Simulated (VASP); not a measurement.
VASP runs on VSe$_{2}$ (a trial cell in the 3R-MoS2 structure, space group R3m) share one base input (PBE GGA, plane waves, VASP's PBE PAW potentials (set 64)) and change the settings named in each case.

File POSCAR:
```
VSe2
1
    1.5802940000     0.9123830000     6.1186630000
   -1.5802940000     0.9123830000     6.1186630000
    0.0000000000    -1.8247660000     6.1186630000
V Se
1 2
Direct
  0.0000000000   0.0000000000   0.0000000000
  0.7523000000   0.7523000000   0.7523000000
  0.5810000000   0.5810000000   0.5810000000
```

**KPOINTS**
```
Automatic mesh
0
Gamma
7 7 7
0 0 0
```

**INCAR**
```
ALGO = Normal
EDIFF = 1E-6
ENCUT = 400
GGA = PE
ISIF = 2
ISMEAR = 0
ISPIN = 2
LASPH = .TRUE.
LCHARG = .FALSE.
LMAXMIX = 4
LORBIT = 10
LREAL = .FALSE.
LWAVE = .FALSE.
MAGMOM = 2.0 2*0.0
NELM = 100
PREC = Accurate
SIGMA = 0.05
SYSTEM = VSe2
```

POTCAR, in this order: V_sv Se (PBE.64 set). Program: vasp_std.

```
change        pressure (GPa)  largest force (eV/Å)  −TS (eV)  electronic steps
------------  --------------  --------------------  --------  ----------------
base run               14.06                 0.940   -0.0011                16
EDIFF = 1E-2               …                     …         …                10
EDIFF = 1E-3               …                     …   -0.0011                12
EDIFF = 1E-4           14.05                 0.942   -0.0011                13
EDIFF = 1E-5           14.07                 0.939   -0.0011                14
EDIFF = 1E-8           14.05                 0.940   -0.0011                20
```

### Question
What belongs in the gaps?

### Answer

- EDIFF = 1E-3, pressure (GPa): 13.89
- EDIFF = 1E-3, largest force (eV/Å): 0.954
- EDIFF = 1E-2, pressure (GPa): 19.18
- EDIFF = 1E-2, largest force (eV/Å): 0.904
- EDIFF = 1E-2, −TS (eV): -0.0016

The moments were started parallel, and other spin orders were not tried in this run.

Left out are runs that ran out of time, are held back, or changed the cell or the kind of run, fixed moments of cells without a moment, rows past the twelfth, gaps on odd meshes, pressures of charged cells and columns that move by less than the noise.

The structure was generated: VSe2 was put into the 3R-MoS2 type (R3m), which need not be its known phase. The cell was not relaxed at this level, forces remain on its atoms.
